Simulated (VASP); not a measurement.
Data:

```yaml
crystal:
  lattice:
    - [-1.37173, 1.37173, 1.37173]
    - [1.37173, -1.37173, 1.37173]
    - [1.37173, 1.37173, -1.37173]
  atoms:
    - { symbol: Mn, position: [0.00000, 0.00000, 0.00000] }
```

These are PBEsol GGA, VASP's PBE PAW potentials (set 64) (plane waves; VASP) values and carry that method's errors. Numerical set-up: 400 eV cut-off, Gaussian smearing of 0.050 eV, potentials Mn_pv.

Problem. Give the energies of bands 4 to 9 at the high-symmetry points, in eV from the Fermi level.

Solution. 
```json
[
 {"band": "4", "Γ": "-8.88", "H": "-5.12", "N": "-5.23", "P": "-3.09"},
 {"band": "5", "Γ": "-1.69", "H": "-5.12", "N": "-3.23", "P": "-3.09"},
 {"band": "6", "Γ": "-1.69", "H": "1.68", "N": "0.34", "P": "-3.09"},
 {"band": "7", "Γ": "-1.69", "H": "1.68", "N": "0.65", "P": "0.71"},
 {"band": "8", "Γ": "0.33", "H": "1.68", "N": "0.69", "P": "0.71"},
 {"band": "9", "Γ": "0.33", "H": "10.91", "N": "2.06", "P": "10.24"}
]
```

It has no gap at this level: it comes out as a metal or semimetal.

The structure was generated: Mn was put into the bcc type (Im-3m), which need not be its known phase. It was relaxed first, which changed the volume by -10 %. The run is not spin-polarised, so no magnetic state was tried.
